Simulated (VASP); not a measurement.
# ZrAs (F-43m) in VASP: a series of runs, part 2 of 2

VASP 6.6.1. Earlier steps stand in the parts before.

### 3 Single point, r2SCAN (26.41 Å³/atom)

This run uses another cell than the first one, of 26.41 Å³/atom.

The input, POSCAR:

```
ZrAs
1.0
    0.0000000000      2.9778857159      2.9778857159
    2.9778857159      0.0000000000      2.9778857159
    2.9778857159      2.9778857159      0.0000000000
Zr As
1 1
Direct
    0.0000000000      0.0000000000      0.0000000000
    0.2500000000      0.2500000000      0.2500000000
```

The input, INCAR.step1:

```
PREC = Accurate
ENCUT = 550
ISMEAR = 0
SIGMA = 0.05
LREAL = F
LASPH = T
NELM = 120
NBANDS = 16
GGA = PE
ALGO = Normal
EDIFF = 1E-5
LWAVE = T
LCHARG = F
GGA_COMPAT = F
```

The input, INCAR.step2:

```
PREC = Accurate
ENCUT = 550
EDIFF = 1E-6
ISMEAR = 0
SIGMA = 0.05
LREAL = F
LASPH = T
NELM = 120
ALGO = Normal
ISIF = 2
LWAVE = F
LCHARG = T
METAGGA = R2SCAN
LMIXTAU = T
LELF = T
LVHAR = T
NBANDS = 16
ISTART = 1
GGA_COMPAT = F
```

The input, KPOINTS:

```
regular mesh
0
Gamma
  10 10 10
```

Potentials or basis: VASP PAW PBE potentials, release 64 (Zr_sv, As).

Command:

```sh
$ cat potpaw_PBE.64/Zr_sv/POTCAR potpaw_PBE.64/As/POTCAR > POTCAR
$ cp INCAR.step1 INCAR
$ mpirun -np 1 vasp_std > vasp.out
$ cp INCAR.step2 INCAR
$ mpirun -np 1 vasp_std > vasp.out
```

OUTCAR:

```text
PREC = Accurate
   ENCUT = 550
   EDIFF = 1E-6
   ISMEAR = 0
   LREAL = F
   LASPH = T
   NELM = 120
   ISIF = 2
   METAGGA = R2SCAN
   ISTART = 1

 ion  position               nearest neighbor table
   1  0.000  0.000  0.000-   2 2.58   2 2.58   2 2.58   2 2.58
   2  0.250  0.250  0.250-   1 2.58   1 2.58   1 2.58   1 2.58

  LATTYP: Found a face centered cubic cell.
 ALAT       =     5.9557714318

  Lattice vectors:

[... 191 lines left out ...]
      5      -6.5166      2.00000
      6       2.1744      2.00000
[... 433 lines left out ...]
      3     -23.1664      2.00000
      4     -23.1636      2.00000
      5      -5.6475      2.00000
      6       1.1095      2.00000
[... 8 lines left out ...]
     15      13.5954      0.00000
     16      15.6400      0.00000

 [... further k-points ...]
[... 5 lines left out ...]
  --------------------------------------------------------------------------------------
  -------------------------------------------------------------------------------------
  Total        1.2082101      1.2082101      1.2082101     -0.0000000     -0.0000000      0.0000000
  in kB       36.6521091     36.6521091     36.6521091     -0.0000000     -0.0000000      0.0000000
  external PRESSURE =      36.6521091 kB  Pullay stress =       0.0000000 kB

 VOLUME and BASIS-vectors are now :
 -----------------------------------------------------------------------------
  energy-cutoff  :      550.00
  volume of cell :       52.81
      direct lattice vectors                 reciprocal lattice vectors
     0.000000000  2.977885716  2.977885716    -0.167904362  0.167904362  0.167904362
     2.977885716  0.000000000  2.977885716     0.167904362 -0.167904362  0.167904362
     2.977885716  2.977885716  0.000000000     0.167904362  0.167904362 -0.167904362

 POSITION                                       TOTAL-FORCE (eV/Angst)
 -----------------------------------------------------------------------------------
      0.00000      0.00000      0.00000        -0.000000      0.000000      0.000000
      1.48894      1.48894      1.48894         0.000000     -0.000000     -0.000000
 -----------------------------------------------------------------------------------
    total drift:                               -0.000000     -0.000000     -0.000000

  FREE ENERGIE OF THE ION-ELECTRON SYSTEM (eV)
  ---------------------------------------------------
  free  energy   TOTEN  =       -38.7202134877 eV

  energy  without entropy=      -38.7190408653  energy(sigma->0) =      -38.71962718
```

OUTCAR.step1:

```text
PREC = Accurate
   ENCUT = 550
   ISMEAR = 0
   LREAL = F
   LASPH = T
[... 676 lines left out ...]
 -----------------------------------------------------------------------------------
      0.00000      0.00000      0.00000        -0.000000      0.000000     -0.000000
      1.48894      1.48894      1.48894         0.000000     -0.000000      0.000000
 -----------------------------------------------------------------------------------
    total drift:                               -0.000000     -0.000000     -0.000000

  FREE ENERGIE OF THE ION-ELECTRON SYSTEM (eV)
  ---------------------------------------------------
  free  energy   TOTEN  =       -14.0578579876 eV

  energy  without entropy=      -14.0563723947  energy(sigma->0) =      -14.05711519
```

Run time: 74 s. Hardware: 1 thread of Intel Xeon 8481C, shared host; peak memory 0.21 GiB.

Results:

* Free energy: -38.7202 eV
* Pressure: 3.7 GPa
* Band gap on the k mesh: zero (an odd number of electrons rules out a gap without spin polarisation)

Levels at points of the mesh, in eV from the Fermi level:
```tsv
k point	band 6	band 7	band 8	band 9	band 10	band 11
(0.00, 0.00, 0.00)	-3.50	-3.50	-3.50	0.84	0.84	1.99
(0.50, 0.00, 0.00)	-4.30	-3.07	-3.07	1.24	1.25	1.25
(0.50, 0.50, 0.00)	-4.74	-2.25	-2.25	-0.79	1.51	1.81
```

Caveat: the cell stands under pressure; the PAW data sets were made with another functional, which shifts forces and pressure a little; an odd number of electrons without spin polarisation forces a metal; a magnetic or distorted state may lie lower.

### 4 Single point, r2SCAN

This run uses another cell than the first one, of 27.80 Å³/atom.

The input, POSCAR:

```
ZrAs
1.0
    0.0000000000      3.0291641767      3.0291641767
    3.0291641767      0.0000000000      3.0291641767
    3.0291641767      3.0291641767      0.0000000000
Zr As
1 1
Direct
    0.0000000000      0.0000000000      0.0000000000
    0.2500000000      0.2500000000      0.2500000000
```

The input, INCAR.step1:

```
PREC = Accurate ; ENCUT = 550
ISMEAR = 0 ; SIGMA = 0.05
LREAL = False ; LASPH = True
NELM = 120 ; NBANDS = 16
GGA = PE ; ALGO = Normal
EDIFF = 1E-5 ; LWAVE = True
LCHARG = False ; GGA_COMPAT = False
```

The input, INCAR.step2:

```
PREC = Accurate ; ENCUT = 550
EDIFF = 1E-6 ; ISMEAR = 0
SIGMA = 0.05 ; LREAL = False
LASPH = True ; NELM = 120
ALGO = Normal ; ISIF = 2
LWAVE = False ; LCHARG = False
METAGGA = R2SCAN ; LMIXTAU = True
NBANDS = 16 ; ISTART = 1
GGA_COMPAT = False
```

The input, KPOINTS:

```
Automatic mesh
0
Gamma
  10 10 10
```

Command:

```sh
$ cat potpaw_PBE.64/Zr_sv/POTCAR potpaw_PBE.64/As/POTCAR > POTCAR
$ cp INCAR.step1 INCAR
$ mpirun -np 1 vasp_std > vasp.out
$ cp INCAR.step2 INCAR
$ mpirun -np 1 vasp_std > vasp.out
```

Run time: 2 min. Hardware: 1 thread of Intel Xeon 8481C, shared host; peak memory 0.24 GiB.

The run converged. Its results:

| Property | Result |
| --- | --- |
| Free energy | -38.7440 eV |
| Pressure | -0.8 GPa |
| Band gap on the k mesh | zero (an odd number of electrons rules out a gap without spin polarisation) |

Levels at points of the mesh, in eV from the Fermi level:
| k point | band 6 | band 7 | band 8 | band 9 | band 10 | band 11 |
| --- | --- | --- | --- | --- | --- | --- |
| (0.00, 0.00, 0.00) | -3.40 | -3.40 | -3.40 | 0.79 | 0.79 | 1.80 |
| (0.50, 0.00, 0.00) | -4.21 | -2.99 | -2.99 | 1.12 | 1.16 | 1.16 |
| (0.50, 0.50, 0.00) | -4.59 | -2.26 | -2.26 | -0.74 | 1.36 | 1.69 |

Caveat: the PAW data sets were made with another functional, which shifts forces and pressure a little; an odd number of electrons without spin polarisation forces a metal; a magnetic or distorted state may lie lower.

### 5 Single point, r2SCAN (28.61 Å³/atom)

This run uses another cell than the first one, of 28.61 Å³/atom.

The input, POSCAR:

```
ZrAs
1.0
    0.0000000000      3.0584078189      3.0584078189
    3.0584078189      0.0000000000      3.0584078189
    3.0584078189      3.0584078189      0.0000000000
Zr As
1 1
Direct
    0.0000000000      0.0000000000      0.0000000000
    0.2500000000      0.2500000000      0.2500000000
```

The input, INCAR.step1:

```
SYSTEM = ZrAs
PREC     = Accurate       ! precision mode
ENCUT    = 550            ! plane-wave cutoff, eV
ISMEAR   = 0              ! smearing method
SIGMA    = 0.05           ! smearing width, eV
LREAL    = .FALSE.        ! projectors in reciprocal space
LASPH    = .TRUE.         ! aspherical terms in the spheres
NELM     = 120            ! most SCF steps
NBANDS   = 16             ! bands
GGA      = PE             ! functional
ALGO     = Normal         ! electronic algorithm
EDIFF    = 1E-5           ! SCF threshold, eV
LWAVE    = .TRUE.         ! write WAVECAR
LCHARG   = .FALSE.        ! write CHGCAR
GGA_COMPAT= .FALSE.
```

The input, INCAR.step2:

```
SYSTEM = ZrAs
PREC     = Accurate       ! precision mode
ENCUT    = 550            ! plane-wave cutoff, eV
EDIFF    = 1E-6           ! SCF threshold, eV
ISMEAR   = 0              ! smearing method
SIGMA    = 0.05           ! smearing width, eV
LREAL    = .FALSE.        ! projectors in reciprocal space
LASPH    = .TRUE.         ! aspherical terms in the spheres
NELM     = 120            ! most SCF steps
ALGO     = Normal         ! electronic algorithm
ISIF     = 2              ! what is computed and relaxed
LWAVE    = .FALSE.        ! write WAVECAR
LCHARG   = .TRUE.         ! write CHGCAR
METAGGA  = R2SCAN         ! meta-GGA
LMIXTAU  = .TRUE.       
LELF     = .TRUE.         ! ELF
LVHAR    = .TRUE.       
NBANDS   = 16             ! bands
ISTART   = 1            
GGA_COMPAT= .FALSE.
```

The input, KPOINTS:

```
regular mesh
0
G
  10 10 10
  0 0 0
```

Potentials or basis: VASP PAW PBE potentials, release 64 (Zr_sv, As).

Command:

```sh
$ cat potpaw_PBE.64/Zr_sv/POTCAR potpaw_PBE.64/As/POTCAR > POTCAR
$ cp INCAR.step1 INCAR
$ mpirun -np 1 vasp_std > vasp.out
$ cp INCAR.step2 INCAR
$ mpirun -np 1 vasp_std > vasp.out
```

OUTCAR:

```text
SYSTEM = ZrAs
   PREC = Accurate
   ENCUT = 550
   EDIFF = 1E-6
   ISMEAR = 0
   LREAL = .FALSE.
   LASPH = .TRUE.
   NELM = 120
   ISIF = 2
   METAGGA = R2SCAN
   ISTART = 1

 ion  position               nearest neighbor table
   1  0.000  0.000  0.000-   2 2.65   2 2.65   2 2.65   2 2.65
   2  0.250  0.250  0.250-   1 2.65   1 2.65   1 2.65   1 2.65

  LATTYP: Found a face centered cubic cell.
 ALAT       =     6.1168156378

  Lattice vectors:

 A1 = (   0.0000000000,   3.0584078189,   3.0584078189)
 A2 = (   3.0584078189,   0.0000000000,   3.0584078189)
 A3 = (   3.0584078189,   3.0584078189,   0.0000000000)

Analysis of symmetry for initial positions (statically):
=====================================================================
 Subroutine PRICEL returns:
 Original cell was already a primitive cell.

 Routine SETGRP: Setting up the symmetry group for a
 face centered cubic supercell.

 Subroutine GETGRP returns: Found 24 space group operations
 (whereof 24 operations were pure point group operations)
 out of a pool of 48 trial point group operations.

The static configuration has the point symmetry T_d .

Analysis of symmetry for dynamics (positions and initial velocities):
[... 156 lines left out ...]
  free energy    TOTEN  =       -38.72547140 eV

  energy without entropy =      -38.72432316  energy(sigma->0) =      -38.72489728

 E-fermi :   5.0447     XC(G=0):  -9.7267

 val. band max:        5.0309733137   @ k =  -0.3000   0.3000   0.0000
 cond. band min:       5.0523917950   @ k =   0.4000   0.2000   0.0000
 fundamental gap:      0.0214184813
 Fermi energy:         5.0447422776

 k-point     1 :       0.0000    0.0000    0.0000
  band No.  band energies     occupation
      1     -46.6808      2.00000
      2     -23.9836      2.00000
      3     -23.9836      2.00000
      4     -23.9836      2.00000
      5      -6.9070      2.00000
      6       1.7049      2.00000
[... 433 lines left out ...]
      3     -24.0048      2.00000
      4     -24.0029      2.00000
      5      -6.1663      2.00000
      6       0.7020      2.00000
[... 8 lines left out ...]
     15      12.4576      0.00000
     16      14.3357      0.00000

 [... further k-points ...]
[... 5 lines left out ...]
  --------------------------------------------------------------------------------------
  -------------------------------------------------------------------------------------
  Total       -1.0244722     -1.0244722     -1.0244722      0.0000000      0.0000000      0.0000000
  in kB      -28.6876231    -28.6876231    -28.6876231      0.0000000      0.0000000      0.0000000
  external PRESSURE =     -28.6876231 kB  Pullay stress =       0.0000000 kB

 VOLUME and BASIS-vectors are now :
 -----------------------------------------------------------------------------
  energy-cutoff  :      550.00
  volume of cell :       57.22
      direct lattice vectors                 reciprocal lattice vectors
     0.000000000  3.058407819  3.058407819    -0.163483757  0.163483757  0.163483757
     3.058407819  0.000000000  3.058407819     0.163483757 -0.163483757  0.163483757
     3.058407819  3.058407819  0.000000000     0.163483757  0.163483757 -0.163483757

 POSITION                                       TOTAL-FORCE (eV/Angst)
 -----------------------------------------------------------------------------------
      0.00000      0.00000      0.00000         0.000000      0.000000      0.000000
      1.52920      1.52920      1.52920        -0.000000     -0.000000     -0.000000
 -----------------------------------------------------------------------------------
    total drift:                                0.000000      0.000000      0.000000

  FREE ENERGIE OF THE ION-ELECTRON SYSTEM (eV)
  ---------------------------------------------------
  free  energy   TOTEN  =       -38.7254714034 eV

  energy  without entropy=      -38.7243231634  energy(sigma->0) =      -38.72489728
```

OUTCAR.step1:

```text
SYSTEM = ZrAs
   PREC = Accurate
   ENCUT = 550
   ISMEAR = 0
   LREAL = .FALSE.
   LASPH = .TRUE.
[... 678 lines left out ...]
      0.00000      0.00000      0.00000         0.000000      0.000000      0.000000
      1.52920      1.52920      1.52920        -0.000000     -0.000000     -0.000000
 -----------------------------------------------------------------------------------
    total drift:                                0.000000      0.000000      0.000000

  FREE ENERGIE OF THE ION-ELECTRON SYSTEM (eV)
  ---------------------------------------------------
  free  energy   TOTEN  =       -14.0869382754 eV

  energy  without entropy=      -14.0853215083  energy(sigma->0) =      -14.08612989
```

It took 2 min on 1 thread of Intel Xeon 8481C, shared host; peak memory 0.24 GiB.

Results:

| Quantity | Value |
| --- | --- |
| Free energy | -38.7255 eV |
| Pressure | -2.9 GPa |
| Band gap on the k mesh | zero (an odd number of electrons rules out a gap without spin polarisation) |

Levels at points of the mesh, in eV from the Fermi level:
| k point | band 5 | band 6 | band 7 | band 8 | band 9 | band 10 | band 11 | band 12 |
| --- | --- | --- | --- | --- | --- | --- | --- | --- |
| (0.00, 0.00, 0.00) | -11.95 | -3.34 | -3.34 | -3.34 | 0.76 | 0.76 | 1.70 | 5.31 |
| (0.50, 0.00, 0.00) | -11.26 | -4.15 | -2.95 | -2.95 | 1.05 | 1.11 | 1.11 | 3.22 |
| (0.50, 0.50, 0.00) | -11.02 | -4.50 | -2.27 | -2.27 | -0.70 | 1.28 | 1.62 | 1.82 |

Caveat: the PAW data sets were made with another functional, which shifts forces and pressure a little; an odd number of electrons without spin polarisation forces a metal; a magnetic or distorted state may lie lower.

### 6 Single point, PBE

This run uses another cell than the first one, of 26.59 Å³/atom.

The input, INCAR:

```
SYSTEM = ZrAs
PREC = Accurate
ENCUT = 500
EDIFF = 1E-6
ISMEAR = 0
SIGMA = 0.05
LREAL = .FALSE.
LASPH = .TRUE.
NELM = 120
ALGO = Normal
ISIF = 2
LWAVE = .FALSE.
LCHARG = .TRUE.
GGA = PE
LELF = .TRUE.
LVHAR = .TRUE.
NBANDS = 16
GGA_COMPAT = .FALSE.
```

The input, KPOINTS:

```
Automatic mesh
0
G
  6 6 6
  0 0 0
```

The input, POSCAR:

```
ZrAs
1.0
    0.0000000000      2.9849008917      2.9849008917
    2.9849008917      0.0000000000      2.9849008917
    2.9849008917      2.9849008917      0.0000000000
Zr As
1 1
Direct
    0.0000000000      0.0000000000      0.0000000000
    0.2500000000      0.2500000000      0.2500000000
```

Potentials or basis: VASP PAW PBE potentials, release 64 (Zr_sv, As).

Command:

```sh
$ cat potpaw_PBE.64/Zr_sv/POTCAR potpaw_PBE.64/As/POTCAR > POTCAR
$ mpirun -np 1 vasp_std > vasp.out
```

OUTCAR:

```text
SYSTEM = ZrAs
   PREC = Accurate
   ENCUT = 500
   EDIFF = 1E-6
   ISMEAR = 0
   LREAL = .FALSE.
   LASPH = .TRUE.
   NELM = 120
   ISIF = 2
   GGA = PE

 ion  position               nearest neighbor table
   1  0.000  0.000  0.000-   2 2.58   2 2.58   2 2.58   2 2.58
   2  0.250  0.250  0.250-   1 2.58   1 2.58   1 2.58   1 2.58

  LATTYP: Found a face centered cubic cell.
 ALAT       =     5.9698017834

  Lattice vectors:

 A1 = (   0.0000000000,   2.9849008917,   2.9849008917)
[... 478 lines left out ...]

------------------------ aborting loop because EDIFF is reached ----------------------------------------

  FORCE on cell =-STRESS in cart. coord.  units (eV):
  Direction    XX          YY          ZZ          XY          YZ          ZX
  --------------------------------------------------------------------------------------
  -------------------------------------------------------------------------------------
  Total        1.2640311      1.2640311      1.2640311      0.0000000      0.0000000      0.0000000
  in kB       38.0757619     38.0757619     38.0757619      0.0000000      0.0000000      0.0000000
  external PRESSURE =      38.0757619 kB  Pullay stress =       0.0000000 kB

 VOLUME and BASIS-vectors are now :
 -----------------------------------------------------------------------------
  energy-cutoff  :      500.00
  volume of cell :       53.19
      direct lattice vectors                 reciprocal lattice vectors
     0.000000000  2.984900892  2.984900892    -0.167509749  0.167509749  0.167509749
     2.984900892  0.000000000  2.984900892     0.167509749 -0.167509749  0.167509749
     2.984900892  2.984900892  0.000000000     0.167509749  0.167509749 -0.167509749

 POSITION                                       TOTAL-FORCE (eV/Angst)
 -----------------------------------------------------------------------------------
      0.00000      0.00000      0.00000        -0.000000     -0.000000     -0.000000
      1.49245      1.49245      1.49245         0.000000      0.000000      0.000000
 -----------------------------------------------------------------------------------
    total drift:                               -0.000000     -0.000000     -0.000000

  FREE ENERGIE OF THE ION-ELECTRON SYSTEM (eV)
  ---------------------------------------------------
  free  energy   TOTEN  =       -14.0684414173 eV

  energy  without entropy=      -14.0653219600  energy(sigma->0) =      -14.06688169
```

stdout:

```text
POSCAR found type information on POSCAR ZrAs
 POSCAR found :  2 types and       2 ions
 scaLAPACK will be used
 LDA part: xc-table for (Slater+PW92), standard interpolation
 POSCAR, INCAR and KPOINTS ok, starting setup
 FFT: planning ... GRIDC
 FFT: planning ... GRID_SOFT
 FFT: planning ... GRID
 WAVECAR not read
 entering main loop
```

Wall time 14 s (1 thread of Intel Xeon 8481C, shared host); peak memory 0.18 GiB.

What came out:

* Free energy: -14.0684 eV
* Pressure: 3.8 GPa
* Band gap on the k mesh: zero (an odd number of electrons rules out a gap without spin polarisation)

Caveat: the cell stands under pressure; an odd number of electrons without spin polarisation forces a metal; a magnetic or distorted state may lie lower.

### 7 Summary

```tsv
level	cell	k mesh	cutoff (eV)	gap on the mesh (eV)	pressure (GPa)
r2SCAN	a = 4.240 Å, angles 60.0°, 2 atoms	10 × 10 × 10	550	none	1.8
r2SCAN	a = 4.211 Å, angles 60.0°, 2 atoms	10 × 10 × 10	550	none	3.7
r2SCAN	a = 4.284 Å, angles 60.0°, 2 atoms	10 × 10 × 10	550	none	-0.8
r2SCAN	a = 4.325 Å, angles 60.0°, 2 atoms	10 × 10 × 10	550	none	-2.9
PBE	a = 4.221 Å, angles 60.0°, 2 atoms	6 × 6 × 6	500	none	3.8
```

Alike in all rows: task single point; potentials or basis VASP PAW PBE potentials, release 64 (Zr_sv, As); no spin polarisation; smearing gaussian 0.05 eV.

Caveats: an odd number of electrons without spin polarisation forces a metal; a magnetic or distorted state may lie lower; the PAW data sets were made with another functional, which shifts forces and pressure a little (at least some runs); the cell stands under pressure (at least some runs).

Absolute energies hang on the potentials; compare differences alone.

The gap in the log of VASP goes by the Fermi energy; the results here count the filled bands.